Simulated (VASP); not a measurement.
Energy against volume of NbC (rock salt). Computed with revPBE GGA, VASP's PBE PAW potentials (set 64) (plane waves; VASP 6.6.1). Settings: 520 eV cut-off, 14×14×14 Γ-centred mesh, first-order Methfessel-Paxton smearing of 0.10 eV, potentials Nb_sv C.

```
V (Å³/atom)  E (eV/atom)
-----------  -----------
10.681          -9.82259
11.022          -9.85452
11.363          -9.86458
11.704          -9.85596
```

Problem. Fit these four points and predict the energy of the run at 12.045 Å³/atom.

Solution. A cubic in V^(−2/3), the third-order Birch-Murnaghan form, passes through the four points with V0 = 11.37 Å³/atom and B0 = 291 GPa, and gives -9.8314 eV/atom there. The run gave -9.8314 eV/atom, +0.0 meV/atom from the fit; all five points give B0 = 292 GPa.

The compound is NbC in the rock salt structure. It was relaxed first.
